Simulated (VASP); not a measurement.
A convergence study with VASP on Er (hcp): a few settings are varied, all else stays as given below, so the limit is that of these other settings. The cell's lengths are 1 % over those of the tabulated start and one atom is moved, so it is off equilibrium.

```xyz
2
Lattice="1.7978 -3.1139 0.0000 1.7978 3.1139 0.0000 0.0000 0.0000 5.6459" Properties=species:S:1:pos:R:3 pbc="T T T"
Er     1.7978     1.0380     1.4115
Er     1.8584    -1.0380     4.2344
```

Method: PBE GGA, VASP's PBE PAW potentials (set 64) (plane waves; VASP). The last row used: 900 eV cut-off, 10×10×5 Γ-centred mesh, first-order Methfessel-Paxton smearing of 0.10 eV, potentials Er_3.

The 4f electrons are frozen in the core of the lanthanide potential, so the 4f levels and their magnetism are missing. Energies of different potentials or hybrids have different zeros.

| setting | E (eV/atom) | pressure (GPa) | plane waves |
|---|---|---|---|
| ENCUT = 300 | -4.4884 | -1.05 | 758 |
| ENCUT = 400 | ? | ? | 1170 |
| ENCUT = 520 | -4.4893 | ? | 1743 |
| ENCUT = 700 | -4.4893 | -1.01 | 2677 |
| ENCUT = 900 | -4.4893 | -1.01 | 3895 |

Problem. Fill in the missing entries.

Solution. 
- ENCUT = 520, pressure (GPa): -1.02
- ENCUT = 400, E (eV/atom): -4.4891
- ENCUT = 400, pressure (GPa): -1.03

Left out are rungs that failed or repeat a setting and relaxations that didn't move; long series are thinned to 24 rows.

The material is elemental Er, a metal, in the hcp structure. The cell was not relaxed at this level, it is distorted from the ideal structure.
